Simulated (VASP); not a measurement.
# Band-edge properties of SnMo, part 2 of 3

Aim: the gap of SnMo, the masses at its band edges and their response to strain. The cell is generated by rule, not measured, and may not be a known phase.

VASP 6.6.1, plane waves and PAW; the level of theory is named at each step.

Still holding for the runs below: The k-mesh is coarse for a metal.

So far. Step 3 (Bands on a dense mesh): At -20.5 GPa the cell is away from the equilibrium volume of this level: left free, it would shrink.

The structure was built from a prototype and need not be the compound's stable phase.

## Step 4: Bands with spin-orbit coupling

This step: LDA, spin-orbit coupling; plane waves and PAW (Mo_sv, Sn_d); invented cell (VASP 6.6.1).

Spin-orbit coupling can split and shift the band edges, more so for heavy elements, so the bands are solved again with spinors.

File INCAR:

```
SYSTEM = SnMo
PREC = Accurate
ENCUT = 400
EDIFF = 1E-06
NELM = 100
ISMEAR = 0
SIGMA = 0.02
LREAL = .FALSE.
ALGO = Normal
GGA = CA
LNONCOLLINEAR = .TRUE.
MAGMOM = 0 0 0 0 0 0
NBANDS = 40
GGA_COMPAT = .FALSE.
LASPH = .TRUE.
LSORBIT = .TRUE.
LMAXMIX = 4
LORBIT = 11
LWAVE = .FALSE.
LCHARG = .FALSE.
KPAR = 4
ISIF = 2
```

File POSCAR:

```
SnMo
1.0
    0.0000000000      2.9500000000      2.9500000000
    2.9500000000      0.0000000000      2.9500000000
    2.9500000000      2.9500000000      0.0000000000
Mo Sn
1 1
Direct
    0.0000000000      0.0000000000      0.0000000000
    0.5000000000      0.5000000000      0.5000000000
```

File KPOINTS:

```
Automatic mesh
0
Gamma
8 8 8
0 0 0
```

File KPOINTS_OPT:

```
Line mode
16
Line-mode
Reciprocal
  0.00000000   0.00000000   0.00000000 GAMMA
  0.50000000   0.00000000   0.50000000 X

  0.50000000   0.00000000   0.50000000 X
  0.50000000   0.25000000   0.75000000 W

  0.50000000   0.25000000   0.75000000 W
  0.37500000   0.37500000   0.75000000 K

  0.37500000   0.37500000   0.75000000 K
  0.00000000   0.00000000   0.00000000 GAMMA

  0.00000000   0.00000000   0.00000000 GAMMA
  0.50000000   0.50000000   0.50000000 L

  0.50000000   0.50000000   0.50000000 L
  0.62500000   0.25000000   0.62500000 U

  0.62500000   0.25000000   0.62500000 U
  0.50000000   0.25000000   0.75000000 W

  0.50000000   0.25000000   0.75000000 W
  0.50000000   0.50000000   0.50000000 L

  0.50000000   0.50000000   0.50000000 L
  0.37500000   0.37500000   0.75000000 K

  0.62500000   0.25000000   0.62500000 U
  0.50000000   0.00000000   0.50000000 X
```

PAW data sets: Mo_sv and Sn_d (LDA family, release 64).

Run with:

```console
$ mpirun -np 4 vasp_ncl
```

Log:

```text
[... set-up lines as in an earlier step ...]
 entering main loop
       N       E                     dE             d eps       ncg     rms          rms(c)
DAV:   1     0.317720907470E+03    0.31772E+03   -0.12072E+04  2600   0.164E+03
DAV:   2     0.190121865029E+02   -0.29871E+03   -0.28973E+03  2368   0.544E+02
DAV:   3    -0.135564151864E+02   -0.32569E+02   -0.31519E+02  2712   0.154E+02
DAV:   4    -0.149165709289E+02   -0.13602E+01   -0.13545E+01  2648   0.343E+01
DAV:   5    -0.149537068491E+02   -0.37136E-01   -0.37129E-01  2904   0.610E+00    0.768E+00
DAV:   6    -0.143360856442E+02    0.61762E+00   -0.52837E+00  2624   0.138E+01    0.344E+00
DAV:   7    -0.140906707348E+02    0.24541E+00   -0.81667E-01  2592   0.814E+00    0.143E+00
DAV:   8    -0.140822900021E+02    0.83807E-02   -0.47795E-02  2864   0.182E+00    0.577E-01
DAV:   9    -0.140816163820E+02    0.67362E-03   -0.27919E-03  2960   0.373E-01    0.235E-01
DAV:  10    -0.140814385105E+02    0.17787E-03   -0.26778E-04  2736   0.205E-01    0.732E-02
DAV:  11    -0.140813963636E+02    0.42147E-04   -0.14565E-04  2968   0.149E-01    0.258E-02
DAV:  12    -0.140813957970E+02    0.56660E-06   -0.73337E-06  2784   0.303E-02
   1 F= -.14081396E+02 E0= -.14080737E+02  d E =-.131782E-02  mag=    -0.0000    -0.0000     0.0000
 Start KPOINTS_OPT (optional k-point list driver)
k-point batch [1-29\160]
       N       E                     dE             ncg
DAV:   1    -0.106903416232E+04   -0.17651E+05     2528
DAV:   2    -0.975209678214E+04   -0.86831E+04     2448
DAV:   3    -0.106633126763E+05   -0.91122E+03     2680
DAV:   4    -0.106999774304E+05   -0.36665E+02     2544
DAV:   5    -0.107010093767E+05   -0.10319E+01     2824
DAV:   6    -0.107010500980E+05   -0.40721E-01     2904
DAV:   7    -0.107010520885E+05   -0.19905E-02     3080
DAV:   8    -0.107010521101E+05   -0.21571E-04     2544
DAV:   9    -0.107010521108E+05   -0.77311E-06     1512
[...]
k-point batch [146-160\160]
       N       E                     dE             ncg
DAV:   1     0.101359641750E+05   -0.13230E+05     1352
DAV:   2     0.568324962455E+04   -0.44527E+04     1312
DAV:   3     0.521784768945E+04   -0.46540E+03     1384
DAV:   4     0.519961998513E+04   -0.18228E+02     1280
DAV:   5     0.519909743864E+04   -0.52255E+00     1448
DAV:   6     0.519907613428E+04   -0.21304E-01     1432
DAV:   7     0.519907519978E+04   -0.93450E-03     1624
DAV:   8     0.519907518906E+04   -0.10714E-04     1264
DAV:   9     0.519907518882E+04   -0.24096E-06      720
```

The job ended after 1.7 min (4 MPI ranks of Intel Xeon Platinum 8259CL at 2.50GHz (Skylake/Cascade Lake), shared host; peak memory 1.1 GiB).

Parts of OUTCAR (step 4):

```text
The static configuration has the point symmetry O_h .

 Found     29 irreducible k-points:

   k-points           NKPTS =     29   k-points in BZ     NKDIM =     29   number of bands    NBANDS=     40

   NELECT =      28.0000    total number of electrons

 E-fermi :   7.0125

 k-point     1 :       0.0000    0.0000    0.0000
  band No.  band energies     occupation
    ...
     26       6.2974      1.00000
     27       6.5520      1.00000
     28       6.5520      1.00000
     29       6.5520      1.00000
     30       6.5520      1.00000
     31       9.1098      0.00000
     32       9.1098      0.00000
     33       9.9021      0.00000
     34       9.9021      0.00000
     35       9.9021      0.00000
    ...

 k-point     2 :       0.1250    0.0000    0.0000
  band No.  band energies     occupation
    ...
     26       6.1030      1.00000
     27       6.3862      1.00000
     28       6.3862      1.00000
     29       6.4492      1.00000
     30       6.4492      1.00000
     31       8.7430      0.00000
     32       8.7430      0.00000
     33      10.0137      0.00000
     34      10.0137      0.00000
     35      10.4118      0.00000
    ...

  Total       -6.5334125     -6.5334125     -6.5334125      0.0000000      0.0000000      0.0000000
  in kB     -203.8706087   -203.8706087   -203.8706087      0.0000000      0.0000000      0.0000000
  external PRESSURE =    -203.8706087 kB  Pullay stress =       0.0000000 kB

 POSITION                                       TOTAL-FORCE (eV/Angst)
 -----------------------------------------------------------------------------------
      0.00000      0.00000      0.00000         0.000000     -0.000000     -0.000000
      2.95000      2.95000      2.95000        -0.000000      0.000000      0.000000
 -----------------------------------------------------------------------------------
    total drift:                                0.000000      0.000000      0.000000

  FREE ENERGIE OF THE ION-ELECTRON SYSTEM (eV)
  ---------------------------------------------------
  free  energy   TOTEN  =       -14.0813957970 eV

  energy  without entropy=      -14.0800779789  energy(sigma->0) =      -14.08073689

 Spin-Orbit-Coupling matrix elements
 Ion:    1  E_soc:     -0.2239888
 Ion:    2  E_soc:     -0.1200731

 total charge
# of ion       s       p       d       tot
------------------------------------------
    1        2.197   6.049   3.881  12.126
    2        1.156   1.166   9.982  12.305
--------------------------------------------------
tot          3.352   7.215  13.863  24.430

 magnetization (x)
# of ion       s       p       d       tot
------------------------------------------
    1       -0.000  -0.000   0.000  -0.000
    2        0.000  -0.000   0.000   0.000
--------------------------------------------------
tot          0.000  -0.000   0.000   0.000

 magnetization (y)
# of ion       s       p       d       tot
------------------------------------------
    1       -0.000   0.000   0.000   0.000
    2        0.000   0.000   0.000   0.000
--------------------------------------------------
tot          0.000   0.000   0.000   0.000

 magnetization (z)
# of ion       s       p       d       tot
------------------------------------------
    1       -0.000   0.000   0.000   0.000
    2       -0.000   0.000   0.000   0.000
--------------------------------------------------
tot         -0.000   0.000   0.000   0.000

[... 7 parts as in an earlier step ...]

[... 5 further parts left out ...]
```

This step gave:

| Quantity | Value |
| --- | --- |
| bands | 40 |
| irreducible k-points | 29 |
| free energy (TOTEN) | -14.08 eV |
| energy at zero smearing | -14.08 eV |
| Fermi energy | 7.013 eV |
| pressure | -20.39 GPa |

The spin moment in the PAW sphere vanishes on all atoms.

On-site spin-orbit energy by atom:

```
atom  on-site spin-orbit energy (eV)
 Mo1                          -0.224
 Sn2                          -0.120
```

Electronic bands along the path, in eV, zero at the Fermi level; # counts the bands kept:

```
          point     #7     #8     #9    #10    #11    #12   #13   #14
              Γ  -0.71  -0.71  -0.46  -0.46  -0.46  -0.46  2.10  2.10
0.53 of the way  -0.86  -0.86  -0.69  -0.69  -0.25  -0.25  1.89  1.89
              X  -0.06  -0.06  -0.03  -0.03   0.34   0.34  0.38  0.38
0.53 of the way  -1.63  -1.63   0.37   0.37   0.43   0.43  0.54  0.54
              W  -2.29  -2.29   0.38   0.38   0.55   0.55  0.68  0.68
0.53 of the way  -1.80  -1.80   0.06   0.06   0.26   0.26  0.75  0.75
              K  -1.51  -1.51  -0.26  -0.26   0.21   0.21  0.81  0.81
0.47 of the way  -1.80  -1.80  -0.40  -0.40   0.04   0.04  1.33  1.33
              Γ  -0.71  -0.71  -0.46  -0.46  -0.46  -0.46  2.10  2.10
0.47 of the way  -1.46  -1.46  -0.42  -0.42  -0.39  -0.39  0.99  0.99
              L  -2.15  -2.15   0.04   0.04   0.08   0.08  0.63  0.63
0.47 of the way  -2.01  -2.01   0.02   0.02   0.09   0.09  0.56  0.56
              U  -1.51  -1.51  -0.26  -0.26   0.21   0.21  0.81  0.81
0.47 of the way  -1.80  -1.80   0.06   0.06   0.26   0.26  0.75  0.75
              W  -2.29  -2.29   0.38   0.38   0.55   0.55  0.68  0.68
0.47 of the way  -1.95  -1.95   0.03   0.03   0.14   0.14  0.52  0.52
              L  -2.15  -2.15   0.04   0.04   0.08   0.08  0.63  0.63
0.47 of the way  -2.01  -2.01   0.02   0.02   0.09   0.09  0.56  0.56
              K  -1.51  -1.51  -0.26  -0.26   0.21   0.21  0.81  0.81
      jump to U  -1.51  -1.51  -0.26  -0.26   0.21   0.21  0.81  0.81
0.47 of the way  -0.93  -0.93  -0.23  -0.23   0.32   0.32  0.53  0.53
              X  -0.06  -0.06  -0.03  -0.03   0.34   0.34  0.38  0.38
```

Of the projections kept (Mo, Sn), the largest for each band there; the rest of the weight can lie on other orbitals:

```
point       #7       #8       #9      #10      #11      #12      #13      #14
    Γ  Mo 0.97  Mo 0.97  Mo 0.94  Mo 0.94  Mo 0.94  Mo 0.94  Sn 0.93  Sn 0.93
    X  Mo 0.96  Mo 0.96  Sn 0.86  Sn 0.86  Mo 1.00  Mo 1.00  Sn 0.86  Sn 0.86
    W  Mo 0.64  Mo 0.64  Mo 0.99  Mo 0.99  Mo 0.82  Mo 0.82  Mo 0.83  Mo 0.83
    K  Mo 0.72  Mo 0.72  Mo 0.85  Mo 0.85  Mo 1.00  Mo 1.00  Mo 0.93  Mo 0.93
    Γ  Mo 0.97  Mo 0.97  Mo 0.94  Mo 0.94  Mo 0.94  Mo 0.94  Sn 0.93  Sn 0.93
    L  Mo 0.76  Mo 0.76  Mo 1.00  Mo 1.00  Mo 0.99  Mo 0.99  Mo 0.96  Mo 0.96
```

## Step 5: Orbitals for bands with HSE06

This step: PBE; plane waves and PAW (Mo_sv, Sn_d); invented cell (VASP 6.6.1).

The hybrid starts from PBE orbitals, which saves many expensive cycles.

File INCAR:

```
SYSTEM = SnMo
PREC = Accurate
ENCUT = 400
EDIFF = 1E-05
NELM = 100
ISMEAR = 0
SIGMA = 0.02
LREAL = .FALSE.
ALGO = Normal
GGA = PE
NBANDS = 20
LASPH = .TRUE.
LORBIT = 11
LWAVE = .TRUE.
LCHARG = .FALSE.
KPAR = 4
```

POSCAR is that of step 4.

File KPOINTS:

```
Automatic mesh
0
Gamma
4 4 4
0 0 0
```

Run with:

```console
$ mpirun -np 4 vasp_std
```

Log:

```text
[banner, memory and clock lines left out]
running    4 mpi-ranks, on    1 nodes
 distrk:  each k-point on    1 cores,    4 groups
 distr:  one band on    1 cores,    1 groups

 POSCAR found type information on POSCAR MoSn
 POSCAR found :  2 types and       2 ions
|                                                                             |
|               ----> ADVICE to this user running VASP <----                  |
|                                                                             |
|     You enforced a specific xc type in the INCAR file but a different       |
|     [... a line on the potential file left out ...]
|     I HOPE YOU KNOW WHAT YOU ARE DOING!                                     |
|                                                                             |

 LDA part: xc-table for (Slater+PW92), standard interpolation
 POSCAR, INCAR and KPOINTS ok, starting setup
 FFT: planning ... GRIDC
 FFT: planning ... GRID_SOFT
 FFT: planning ... GRID
 WAVECAR not read
 entering main loop
       N       E                     dE             d eps       ncg     rms          rms(c)
DAV:   1     0.250850063396E+03    0.25085E+03   -0.12623E+04   324   0.159E+03
DAV:   2     0.438089830180E+01   -0.24647E+03   -0.24070E+03   336   0.437E+02
DAV:   3    -0.125570541168E+02   -0.16938E+02   -0.16456E+02   360   0.113E+02
DAV:   4    -0.130369477662E+02   -0.47989E+00   -0.47720E+00   360   0.197E+01
DAV:   5    -0.130487781169E+02   -0.11830E-01   -0.11828E-01   360   0.325E+00    0.660E+00
DAV:   6    -0.126030699449E+02    0.44571E+00   -0.62040E+00   336   0.129E+01    0.315E+00
DAV:   7    -0.123859776019E+02    0.21709E+00   -0.95512E-01   336   0.708E+00    0.133E+00
DAV:   8    -0.123852341881E+02    0.74341E-03   -0.52108E-02   376   0.200E+00    0.376E-01
DAV:   9    -0.123845683716E+02    0.66582E-03   -0.45776E-03   336   0.513E-01    0.912E-02
DAV:  10    -0.123846016471E+02   -0.33276E-04   -0.56314E-04   360   0.294E-01    0.290E-02
DAV:  11    -0.123846059763E+02   -0.43292E-05   -0.14934E-05   236   0.396E-02
   1 F= -.12384606E+02 E0= -.12384365E+02  d E =-.482070E-03
 writing wavefunctions
```

It took 4.2 s on 4 MPI ranks; peak memory 0.56 GiB; 13 s of CPU time.

From OUTCAR (step 5):

```text
   k-points           NKPTS =      8   k-points in BZ     NKDIM =      8   number of bands    NBANDS=     20

   NELECT =      28.0000    total number of electrons

 E-fermi :   7.2528

 k-point     1 :       0.0000    0.0000    0.0000
  band No.  band energies     occupation
    ...
     11       6.5379      2.00000
     12       6.5379      2.00000
     13       6.5379      2.00000
     14       6.8302      2.00000
     15       6.8302      2.00000
     16       9.9853      0.00000
     17       9.9853      0.00000
     18       9.9853      0.00000
     19      13.7008      0.00000
     20      14.8772      0.00000

  Total       -4.9085907     -4.9085907     -4.9085907      0.0000000     -0.0000000     -0.0000000
  in kB     -153.1691685   -153.1691685   -153.1691685      0.0000000     -0.0000000     -0.0000000
  external PRESSURE =    -153.1691685 kB  Pullay stress =       0.0000000 kB

 POSITION                                       TOTAL-FORCE (eV/Angst)
 -----------------------------------------------------------------------------------
      0.00000      0.00000      0.00000        -0.000000     -0.000000      0.000000
      2.95000      2.95000      2.95000         0.000000      0.000000     -0.000000
 -----------------------------------------------------------------------------------
    total drift:                                0.000000      0.000000      0.000000

  FREE ENERGIE OF THE ION-ELECTRON SYSTEM (eV)
  ---------------------------------------------------
  free  energy   TOTEN  =       -12.3846059763 eV

  energy  without entropy=      -12.3841239065  energy(sigma->0) =      -12.38436494

[... 6 parts as in an earlier step ...]

[... 10 further parts left out ...]
```

The PAW data sets were made with LDA, a small mismatch for this functional.

Numbers from this step:

```
SCF cycles              : 11
bands                   : 20
irreducible k-points    : 8
free energy (TOTEN)     : -12.38 eV
energy at zero smearing : -12.38 eV
Fermi energy            : 7.253 eV
pressure                : -15.32 GPa
```

(Part 2 of 3 ends here.)

[Lines on the potential files, build, host, timing and source positions are cut from VASP's logs without a mark.]

[Logs are printed without paths, hosts, clocks, repeated set-up lines and the standing remarks that a program may print on its own settings, such as how far it seeks lower states.]

[Hosts, paths, dates, database ids (printed as entryN), source tags and the programs' standing remarks are cut or masked in the printed files.]

[In band tables of VASP the shares of atoms and orbitals are scaled to a sum of 1 inside the atoms' spheres.]
